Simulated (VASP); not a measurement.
All values below come from PBE GGA, VASP's PBE PAW potentials (set 64) (plane waves; VASP).

VASP input:

File POSCAR:
```
Rh
1.0
  0.0000000000   1.9490323340   1.9490323340
  1.9490323340   0.0000000000   1.9490323340
  1.9490323340   1.9490323340   0.0000000000
Rh
1
Direct
  0.0000000000   0.0000000000   0.0000000000
```

**INCAR**
```
# general
SYSTEM  = Rh
PREC    = Accurate
ENCUT   = 400   # plane-wave cut-off (eV)
LREAL   = .FALSE.
LASPH   = .TRUE.

# electronic loop
EDIFF   = 1E-8   # SCF stop (eV)
NELM    = 100   # most electronic steps
ALGO    = Normal
LMAXMIX = 4

# smearing
ISMEAR  = 1
SIGMA   = 0.1

# functional
GGA     = PE   # PBE

# ions
IBRION  = 1
NSW     = 30
ISIF    = 2   # forces and stress, cell fixed
EDIFFG  = -0.001   # ionic stop

# output
LWAVE   = .FALSE.
LCHARG  = .FALSE.
```

File KPOINTS:
```
Regular mesh
0
gamma
14 14 14
0 0 0
```

POTCAR, in this order: Rh_pv (PBE.64 set). Program: vasp_std.

What VASP printed:

### OUTCAR
```
 ion  position               nearest neighbor table
   1  0.000  0.000  0.000-
  LATTYP: Found a face centered cubic cell.
 ALAT       =     3.8980646680
 Subroutine PRICEL returns:
 Original cell was already a primitive cell.
 Subroutine GETGRP returns: Found 48 space group operations
The static configuration has the point symmetry O_h .
The dynamic configuration has the point symmetry O_h .
 Subroutine INISYM returns: Found 48 space group operations
 Subroutine IBZKPT returns following result:
 Found    104 irreducible k-points:

 Following reciprocal coordinates:
            Coordinates               Weight
  0.000000  0.000000  0.000000      1.000000
  0.071429  0.000000  0.000000      8.000000
  0.142857  0.000000  0.000000      8.000000
  0.214286  0.000000  0.000000      8.000000
  0.285714  0.000000  0.000000      8.000000
  0.357143  0.000000  0.000000      8.000000
  0.428571  0.000000  0.000000      8.000000
  0.500000  0.000000  0.000000      4.000000
  0.071429  0.071429  0.000000      6.000000
  0.142857  0.071429  0.000000     24.000000
  0.214286  0.071429  0.000000     24.000000
  0.285714  0.071429  0.000000     24.000000
  0.357143  0.071429  0.000000     24.000000
  0.428571  0.071429  0.000000     24.000000
  0.500000  0.071429  0.000000     24.000000
 -0.428571  0.071429  0.000000     24.000000
 -0.357143  0.071429  0.000000     24.000000
 -0.285714  0.071429  0.000000     24.000000
 -0.214286  0.071429  0.000000     24.000000
 -0.142857  0.071429  0.000000     24.000000
 -0.071429  0.071429  0.000000     12.000000
  0.142857  0.142857  0.000000      6.000000
  0.214286  0.142857  0.000000     24.000000
  0.285714  0.142857  0.000000     24.000000
  0.357143  0.142857  0.000000     24.000000
  0.428571  0.142857  0.000000     24.000000
  0.500000  0.142857  0.000000     24.000000
 -0.428571  0.142857  0.000000     24.000000
 -0.357143  0.142857  0.000000     24.000000
 -0.285714  0.142857  0.000000     24.000000
 -0.214286  0.142857  0.000000     24.000000
 -0.142857  0.142857  0.000000     12.000000
  0.214286  0.214286  0.000000      6.000000
  0.285714  0.214286  0.000000     24.000000
  0.357143  0.214286  0.000000     24.000000
  0.428571  0.214286  0.000000     24.000000
  0.500000  0.214286  0.000000     24.000000
 -0.428571  0.214286  0.000000     24.000000
 -0.357143  0.214286  0.000000     24.000000
 -0.285714  0.214286  0.000000     24.000000
   k-points           NKPTS =    104   k-points in BZ     NKDIM =    104   number of bands    NBANDS=     11
   number of dos      NEDOS =    301   number of ions     NIONS =      1
   total plane-waves  NPLWV =   5832
   dimension x,y,z NGX =    18 NGY =   18 NGZ =   18
   dimension x,y,z NGXF=    36 NGYF=   36 NGZF=   36
   ions per type =               1
   PREC   = accura    normal or accurate (medium, high low for compatibility)
   ISTART =      0    job   : 0-new  1-cont  2-samecut
   ICHARG =      2    charge: 1-file 2-atom 10-const
   ISPIN  =      1    spin polarized calculation?
   LNONCOLLINEAR =      F non collinear calculations
   LSORBIT =      F    spin-orbit coupling
   INIWAV =      1    electr: 0-lowe 1-rand  2-diag
   ENCUT  =  400.0 eV  29.40 Ry    5.42 a.u.   4.49  4.49  4.49*2*pi/ulx,y,z
   NELM   =    100;   NELMIN=  2; NELMDL= -5     # of ELM steps
   EDIFF  = 0.1E-07   stopping-criterion for ELM
   LREAL  =      F    real-space projection
   NLSPLINE    = F    spline interpolate recip. space projectors
   LMAXMIX     =    4 max onsite mixed and CHGCAR
   VOSKOWN=      0    Vosko Wilk Nusair interpolation
...
```

File OSZICAR:
```
       N       E                     dE             d eps       ncg     rms          rms(c)
DAV:   1     0.949395013773E+02    0.94940E+02   -0.82777E+03  2323   0.118E+03
DAV:   2    -0.647045895231E+01   -0.10141E+03   -0.97196E+02  2363   0.341E+02
DAV:   3    -0.772159146429E+01   -0.12511E+01   -0.12434E+01  2660   0.429E+01
DAV:   4    -0.772956641290E+01   -0.79749E-02   -0.79741E-02  2483   0.356E+00
DAV:   5    -0.772969386258E+01   -0.12745E-03   -0.12745E-03  2608   0.417E-01    0.843E+00
DAV:   6    -0.724217321707E+01    0.48752E+00   -0.12572E+00  2366   0.162E+01    0.274E+00
DAV:   7    -0.723137219316E+01    0.10801E-01   -0.11338E-02  2534   0.125E+00    0.146E+00
DAV:   8    -0.722838030612E+01    0.29919E-02   -0.29749E-03  2396   0.856E-01    0.114E-01
DAV:   9    -0.722830692750E+01    0.73379E-04   -0.93677E-05  2615   0.152E-01    0.163E-02
DAV:  10    -0.722831106007E+01   -0.41326E-05   -0.35459E-06  2471   0.264E-02    0.270E-03
DAV:  11    -0.722831087422E+01    0.18585E-06   -0.20163E-07  2624   0.582E-03    0.897E-04
DAV:  12    -0.722831072160E+01    0.15262E-06   -0.11829E-08  1518   0.181E-03    0.939E-05
DAV:  13    -0.722831072925E+01   -0.76475E-08   -0.35132E-10  1288   0.276E-04
   1 F= -.72283107E+01 E0= -.72280230E+01  d E =-.722831E+01
```

### OUTCAR
```
------------------------ aborting loop because EDIFF is reached ----------------------------------------
  FORCE on cell =-STRESS in cart. coord.  units (eV):
  Direction    XX          YY          ZZ          XY          YZ          ZX
  --------------------------------------------------------------------------------------
  Total       -1.1937858     -1.1937858     -1.1937858     -0.0000000      0.0000000     -0.0000000
  in kB     -129.1664894   -129.1664894   -129.1664894     -0.0000000      0.0000000     -0.0000000
  external PRESSURE =    -129.1664894 kB  Pullay stress =       0.0000000 kB
  volume of cell :       14.81
      direct lattice vectors                 reciprocal lattice vectors
     0.000000000  1.949032334  1.949032334    -0.256537560  0.256537560  0.256537560
     1.949032334  0.000000000  1.949032334     0.256537560 -0.256537560  0.256537560
     1.949032334  1.949032334  0.000000000     0.256537560  0.256537560 -0.256537560
 POSITION                                       TOTAL-FORCE (eV/Angst)
 -----------------------------------------------------------------------------------
      0.00000      0.00000      0.00000         0.000000     -0.000000      0.000000
 -----------------------------------------------------------------------------------
    total drift:                                0.000000     -0.000000      0.000000
  FREE ENERGIE OF THE ION-ELECTRON SYSTEM (eV)
  ---------------------------------------------------
  free  energy   TOTEN  =        -7.2283107293 eV

  energy  without entropy=       -7.2274476866  energy(sigma->0) =       -7.22802305

 reached required accuracy - stopping structural energy minimisation
```
(Selected blocks of OUTCAR.)

The compound is Rh in the fcc structure. This cell is one point of a volume scan, at 1.06 of the reference volume. The start is the result of an earlier pass.
